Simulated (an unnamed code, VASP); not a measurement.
## ZrS2 (1T-ZrS2 monolayer): VASP beside the unnamed code

One calculation is typed for both programs; each brings its own data sets. How far apart do they land? The structure shown is the start of the unnamed-code relaxation below; VASP solves that cell, so the two are compared at the walk's first step.

Calculated with the unnamed code; plane waves, with VASP 6.6.1 beside it; r2SCAN with D4.

### 1. The structure

The cell holds 3 atoms: 2 S and 1 Zr. Its edges and angles: a = 3.680 Å, b = 3.680 Å, c = 37.351 Å, α = 90.0°, β = 90.0°, γ = 120.0°. Vacuum lies along c.

### 2. The unnamed code: relaxation, r2SCAN with D4

The unnamed code runs on its PAW soft_1 files.

The two programs are compared at the cell with which this relaxation starts, whose forces are those of its first step.

input.yaml reads:

```yaml
crystal:
  lattice:
    - [3.68, 0.0, 0.0]
    - [-1.84, 3.1869734859, 0.0]
    - [0.0, 0.0, 37.3508041319]
  atoms:
    - { symbol: S, position: [0.6666666667, 0.3333333333, 0.4578214686] }
    - { symbol: Zr, position: [0.0, 0.0, 0.5] }
    - { symbol: S, position: [0.3333333333, 0.6666666667, 0.5421785314] }
  periodic: [true, true, false]
kpoints:
  mp_grid: { grid: [12, 12, 1] }
hamiltonian:
  xc: r2scan
  dispersion: d4
  pseudopotentials: { kind: paw, paw: { folder: soft_1 } }
scf:
  occupations: { method: fermi_dirac, width: 0.05 }
  convergence: { dr2_threshold: 1.0e-09 }
relax:
  f_tol: 0.004
  max_steps: 90
  cell: {}
output:
  write_potential: true
  write_density: true
  volumetric_format: npy
```

Started as:

```
$ dft run input.yaml --threads 4 --pin off --max-ram 6144MiB --backend cpu --events-out ev --progress --plain --runs-dir out
```

Numbers of over 12 decimals in the logs are rounded to 6 here.

Output:

```text
Warning: relax.cell: scf.convergence.dr2_threshold = 1e-9 eV is looser than the 1.73466907448e-10 eV advised for a relaxation that steers and ends on the stress (1e-10 eV for each atom of the cell: 3, times the square of relax.cell.stress_2d_tol = 0.05 N/m over 13.2 Å (the atoms' height at the walk's start and 5 Å past either face), 3.802e-2 GPa, over a crystal's default 0.05). What an SCF threshold leaves in a stress goes as its square root, and in the free energy as the threshold itself, and one threshold admits the most on a small cell: [figures from the program's tests cut] Set scf.convergence.dr2_threshold to 1.73466907448e-10 eV or tighter. [rest of the remark cut]
Engine: dft, aarch64-unknown-linux-gnu
Pseudopotentials: kind: paw
Pseudopotential: S, paw, valence charge 6, recommended cutoff 500 eV (meta_gga), soft_1/S.paw
Pseudopotential: Zr, paw, valence charge 12, recommended cutoff 500 eV (meta_gga), soft_1/Zr.paw
Functional definition: r2SCAN
  parameter k0 = 0.174
  parameter k1 = 0.065
  parameter a1 = 4.9479
  exchange = r2scan_x(k0 = k0, k1 = k1, a1 = a1)
  correlation = r2scan_c
Crystal: 3 atoms, lattice volume = 438.053 Å³
Basis set: ecut = 500 eV, 11201 PW (Γ), exchange–correlation on 108×108×1152 points (64 copies of the dense FFT grid, shifted against one another)
Bands: 16, of which v1, the nominal top of the filled ones, is band 12 counted from 1 (11 counted from 0)
Symmetry: 12 space group operations
Space group: P-3m1 (ITA 164), of the structure as read, at distance tolerance 7.6e-5 Å
k-points: 19 of 144
Non-local potential: S, projectors of the file, l = 0: 2, l = 1: 2, l = 2: 1
Non-local potential: Zr, projectors of the file, l = 0: 3, l = 1: 2, l = 2: 2, l = 3: 1
PAW form: soft (Blöchl's): semilocal exchange-correlation on the pseudo side does not see the compensation charge
PAW frozen core: S, regenerated for the run's functional (the file was generated under x = pbe(κ = 0.804, μ = 0.219515), c = pbe(β = 0.066725))
PAW frozen core: Zr, regenerated for the run's functional (the file was generated under x = pbe(κ = 0.804, μ = 0.219515), c = pbe(β = 0.066725))
PAW one-centre angular grid: S, 302 points (default); XC on 160 Gauss nodes
PAW one-centre angular grid: Zr, 590 points (default); XC on 160 Gauss nodes
Initial density: superposition of atomic densities (neutral atoms: chi_scale 0, normalization atom)
Initial wavefunctions: pseudopotential atomic-orbital guess
Functional: x = r2scan, c = r2scan; τ floored in thin density (d = 2e-4 eV/Å³)
SCF iter   1: F=—  HF=-6012.670120 eV  |F-HF|=—  |Δ(HF+E_count)|=         —  Δρ=2.11e-2  dr2=3.53e0  dr2_τ=1.27e-1  ethr=3.10e-3  ⟨swp⟩=17.4  Hψ=3270  notcnv=0
preconditioner: auto → Resta (q_TF=auto, 1.681 Å⁻¹)  ε∞=1.6  [insulator: Δε(μ)=2.026 eV  Ē_g=8.849 eV  σ=0.050 eV  W_gap=1.00  n_scr=18 (ndim 8)  ℏωp=7.1 eV  f_vac=0.800  D(μ)=0.00/eV (n_scr^D=0)  ε∞_Penn≈1.6  vacuum switching on, ρ_ref=5.7e-3 e/Å³]
SCF iter   2: F=—  HF=-6012.106699 eV  |F-HF|=—  |Δ(HF+E_count)|=   5.63e-1  Δρ=1.07e-2  dr2=1.14e0  dr2_τ=1.72e-1  ethr=3.10e-3  ⟨swp⟩=5.9  Hψ=1089  notcnv=0
SCF iter   3: F=—  HF=-6011.988776 eV  |F-HF|=—  |Δ(HF+E_count)|=   1.18e-1  Δρ=5.90e-3  dr2=1.90e-1  dr2_τ=4.81e-3  ethr=3.10e-3  ⟨swp⟩=4.0  Hψ=714  notcnv=0
SCF iter   4: F=—  HF=-6011.986681 eV  |F-HF|=—  |Δ(HF+E_count)|=   2.10e-3  Δρ=2.51e-3  dr2=2.05e-2  dr2_τ=8.41e-4  ethr=7.93e-4  ⟨swp⟩=2.6  Hψ=629  notcnv=0
SCF iter   5: F=—  HF=-6011.993924 eV  |F-HF|=—  |Δ(HF+E_count)|=   7.24e-3  Δρ=5.46e-4  dr2=8.53e-4  dr2_τ=1.34e-4  ethr=8.54e-5  ⟨swp⟩=3.3  Hψ=704  notcnv=0
SCF iter   6: F=—  HF=-6011.994352 eV  |F-HF|=—  |Δ(HF+E_count)|=   4.28e-4  Δρ=6.72e-5  dr2=1.83e-5  dr2_τ=1.61e-6  ethr=3.55e-6  ⟨swp⟩=3.2  Hψ=689  notcnv=0
SCF iter   7: F=—  HF=-6011.994371 eV  |F-HF|=—  |Δ(HF+E_count)|=   1.92e-5  Δρ=1.29e-5  dr2=6.32e-7  dr2_τ=8.06e-8  ethr=7.63e-8  ⟨swp⟩=3.6  Hψ=671  notcnv=0
SCF iter   8: F=—  HF=-6011.994453 eV  |F-HF|=—  |Δ(HF+E_count)|=   8.13e-5  Δρ=2.77e-6  dr2=7.45e-8  dr2_τ=8.11e-9  ethr=2.64e-9  ⟨swp⟩=3.3  Hψ=697  notcnv=0
SCF iter   9: F=-6011.994453 eV  HF=-6011.994453 eV  |F-HF|=2.31e-10  |Δ(HF+E_count)|=   6.97e-9  Δρ=4.10e-7  dr2=6.91e-10  dr2_τ=9.66e-11  ethr=4.17e-12  ⟨swp⟩=12.4  Hψ=3218  notcnv=0
SCF 1 converged in 9 iterations: F = -6011.994453 eV  dr2 = 6.91e-10
[...]
Crystal: 3 atoms, lattice volume = 439.380 Å³
iter 1 solved again at ethr=9.12e-7 eV; its pass at ethr=3.10e-3 eV (dr2=2.19e-4 eV) is discarded
[...]
preconditioner: auto → Resta (q_TF=auto, 1.681 Å⁻¹)  ε∞=1.7  [insulator: Δε(μ)=1.560 eV  Ē_g=8.236 eV  σ=0.050 eV  W_gap=1.00  n_scr=18 (ndim 8)  ℏωp=7.1 eV  f_vac=0.816  D(μ)=0.00/eV (n_scr^D=0)  ε∞_Penn≈1.7  vacuum switching on, ρ_ref=4.9e-3 e/Å³]
SCF iter   2: F=—  HF=-6012.202389 eV  |F-HF|=—  |Δ(HF+E_count)|=   9.17e-5  Δρ=7.73e-5  dr2=6.88e-5  dr2_τ=6.96e-6  ethr=9.12e-7  ⟨swp⟩=3.0  Hψ=561  notcnv=0
SCF iter   3: F=—  HF=-6012.202370 eV  |F-HF|=—  |Δ(HF+E_count)|=   1.88e-5  Δρ=2.18e-5  dr2=1.83e-6  dr2_τ=1.92e-7  ethr=2.86e-7  ⟨swp⟩=2.4  Hψ=452  notcnv=0
SCF iter   4: F=—  HF=-6012.202453 eV  |F-HF|=—  |Δ(HF+E_count)|=   8.25e-5  Δρ=8.15e-6  dr2=3.96e-7  dr2_τ=3.33e-8  ethr=7.62e-9  ⟨swp⟩=3.2  Hψ=646  notcnv=0
SCF iter   5: F=—  HF=-6012.202453 eV  |F-HF|=—  |Δ(HF+E_count)|=   1.75e-8  Δρ=2.04e-6  dr2=4.58e-8  dr2_τ=4.03e-9  ethr=1.65e-9  ⟨swp⟩=2.6  Hψ=562  notcnv=0
SCF iter   6: F=—  HF=-6012.202453 eV  |F-HF|=—  |Δ(HF+E_count)|=   6.52e-9  Δρ=3.24e-7  dr2=1.12e-9  dr2_τ=2.23e-11  ethr=1.91e-10  ⟨swp⟩=3.6  Hψ=589  notcnv=0
SCF iter   7: F=-6012.202453 eV  HF=-6012.202453 eV  |F-HF|=2.36e-11  |Δ(HF+E_count)|=  4.29e-10  Δρ=8.35e-8  dr2=2.26e-11  dr2_τ=5.74e-12  ethr=4.17e-12  ⟨swp⟩=12.4  Hψ=2457  notcnv=0
SCF 4 converged in 7 iterations: F = -6012.202453 eV  dr2 = 2.26e-11
relax step   4: F+E_penalty+E_count = -6012.20245282 eV  Δ(F+E_penalty+E_count) = -3.187e-4 eV  max|allowed force component| = 2.016e-3 eV/Å  Δτ_max = 0.0039 Å  P = -0.022 N/m  Ω = 439.380 Å³  energy of the carried Pulay correction = -5.168e-5 eV  fix = [c, alpha, beta]  reactions: c -0.000 N/m  (7 SCF iters, accepted)
Initial wavefunctions: pseudopotential atomic-orbital guess (no wavefunctions were taken with the density)
iter 1 solved again at ethr=3.56e-7 eV; its pass at ethr=3.10e-3 eV (dr2=8.54e-5 eV) is discarded
SCF iter   1: F=—  HF=-6012.202421 eV  |F-HF|=—  |Δ(HF+E_count)|=         —  Δρ=2.50e-6  dr2=7.01e-9  dr2_τ=2.12e-8  ethr=3.56e-7  ⟨swp⟩=6.3  Hψ=4686  notcnv=0
eigensolver tolerance schedule: the retry pair's looser diagonalisation over-reported the residual by 12191.77 of it (diagonalisation noise at an unbounded share of the residual, at the tolerance the schedule requests for it); recorded, not acted on — ethr = c·dr2/N_el stays at c = 1.0e-1
preconditioner: auto → Resta (q_TF=auto, 1.681 Å⁻¹)  ε∞=1.7  [insulator: Δε(μ)=1.565 eV  Ē_g=8.240 eV  σ=0.050 eV  W_gap=1.00  n_scr=18 (ndim 8)  ℏωp=7.1 eV  f_vac=0.816  D(μ)=0.00/eV (n_scr^D=0)  ε∞_Penn≈1.7  vacuum switching on, ρ_ref=4.9e-3 e/Å³]
SCF iter   2: F=—  HF=-6012.202504 eV  |F-HF|=—  |Δ(HF+E_count)|=   8.36e-5  Δρ=1.44e-6  dr2=8.86e-9  dr2_τ=2.02e-9  ethr=2.92e-11  ⟨swp⟩=6.1  Hψ=1146  notcnv=0
SCF iter   3: F=-6012.202506 eV  HF=-6012.202505 eV  |F-HF|=4.99e-7  |Δ(HF+E_count)|=   7.43e-7  Δρ=9.22e-7  dr2=6.98e-10  dr2_τ=5.66e-10  ethr=4.17e-12  ⟨swp⟩=16.8  Hψ=3268  notcnv=0
SCF 5 converged in 3 iterations: F = -6012.202506 eV  dr2 = 6.98e-10
relax step   5: F+E_penalty+E_count = -6012.20250555 eV  Δ(F+E_penalty+E_count) = -5.273e-5 eV  max|allowed force component| = 2.010e-3 eV/Å  Δτ_max = 0.0000 Å  P = -0.022 N/m  Ω = 439.380 Å³  fix = [c, alpha, beta]  reactions: c -0.000 N/m  stress off target by 2.22e-2 N/m on what of the cell is left free  SCF on the basis re-selected at this cell (its energy is not comparable with the rows above)  (3 SCF iters)
basis re-selected at this cell: Δ(F+E_penalty+E_count) = -5.273e-5 eV, ΔP = -0.000 N/m vs the last step (what re-selecting the basis moved, of the pressure what is left beyond the Pulay correction that the steps carried, after the strain that the cell walked since its last selection, with what the two solves' SCF thresholds leave and, on support functions, any second-order correction that the steps lacked; it is no m [...]
WARN: The output density's exchange-correlation potential varies sharply where the density is thin. Do not read a vacuum level from v_tot or v_xc, or from such a field of the output density. On a cell that repeats whose density bears no net charge and no dipole along the vacuum's axis use v_es (v_loc + v_h of the components); under efield.dipole_correction with no amplitude use v_es + v_field, which holds any externa [...]
SCF converged after 3 iterations
Free energy (F): -6012.202506 eV
Harris-Foulkes:  -6012.202505 eV  (|F-HF|=4.99e-7)
Internal energy: -6012.202506 eV  (E = F + TS)
E sigma→0 (E₀):  -6012.202506 eV
Entropy (-TS):   -0.000000 eV (-0.000 meV/atom)
Fermi energy:    -6.043239 eV
--- Per-component energies (eV) ---
  E_band       = -505.083004
  E_kinetic    = 525.520515
  E_local      = -36451.600609  (includes V_loc(G=0)·N_el)
  E_nonlocal   = 140.667889
  E_hartree    = 17878.050407
  E_xc         = -317.561369
  E_vxc        = -381.209958  (∫ρ·V_xc dr)
  E_paw        = -4214.821252  (= ΣΔE_a)
  E_vpaw       = -115.270630  (= ΣTr[D̂ρ^β])
  E_aug_tail   = -0.000009  (compensation charges beyond the density's cutoff)
  E_vtau       = 20.709654  (kinetic-family band-sum trace: ∫τ·v_τ [+ j·A + Jᵃ·Aᵃ] dr)
  E_ewald      = 16428.112544
  E_disp       = -0.186346  (pairwise vdW)
  E_core_change = -0.384275  (= ΣΔE_core)
  E_smearing   = -0.000000  (= −TS)
  E_closure    = -0.000000  (closes the sum)
  Σ components = -6012.202506   (vs F -6012.202506, Δ=0.00e0)
--- Forces (eV/Å), atoms counted from 1 ---
  atom   1  S      0.00000000    -0.00000000     0.00201039
  atom   2  Zr     0.00000000     0.00000000     0.00000000
  atom   3  S      0.00000000     0.00000000    -0.00201039
  max |Σ_I F_I| component: 4.34e-19 eV/Å
--- 2D stress c σ (N/m, compression-positive) ---
       -0.022211       0.000000       0.000000
       -0.000000      -0.022211       0.000000
        0.000000       0.000000      -0.000000
  P = ½ c Tr σ = -0.0222 N/m
--- Band table (eV; the first three rows and the last of 19) ---
  k-point 0: bands = [... 8 lower, -9.5394, -7.5695, -6.8025, -6.8025, -4.7740, -4.7740, -3.7096, -1.1479]
  k-point 1: bands = [... 8 lower, -9.4964, -7.4123, -7.2397, -6.9923, -4.7002, -4.5331, -3.6259, -1.4844]
  k-point 2: bands = [... 8 lower, -9.3894, -8.1560, -7.3530, -7.1589, -4.7255, -4.0405, -3.3961, -1.8689]
  k-point 18: bands = [... 8 lower, -9.8886, -8.5850, -8.5850, -8.3300, -4.0490, -3.2184, -3.2184, -1.1083]
  the weakly bound empty levels are not read free of the cell's end (no_gap_told)
--- Relaxed structure (4 steps of the walk, 4 accepted, 1 SCFs on fresh bases) ---
  F+E_penalty+E_count = -6012.20250555 eV   max|allowed force component| = 2.010e-3 eV/Å   (the final SCF, on the basis selected at the relaxed cell)
  cell:  # Å, volume = 439.3804 Å³
    - [3.685573, 0, 0]
    - [-1.842787, 3.191800, 0]
    - [0, 0, 37.3508041319]
  atoms:
    - { symbol: S, position: [0.666667, 0.333333, 0.461525] }
    - { symbol: Zr, position: [0, 0, 0.5] }
    - { symbol: S, position: [0.333333, 0.666667, 0.538475] }
```

It took 29 s on 4 threads of Arm Neoverse V2, shared host; peak memory 1.5 GiB.

[end of part 1 of 2]

[Lines on the potential files, build, host, timing and source positions are cut from VASP's logs without a mark.]

[Logs are printed without paths, hosts, clocks, repeated set-up lines and the standing remarks that a program may print on its own settings, such as how far it seeks lower states.]

[Hosts, paths, dates, database ids (printed as entryN), source tags and the programs' standing remarks are cut or masked in the printed files.]

[VASP runs that did not converge can be left out without a line of their own.]
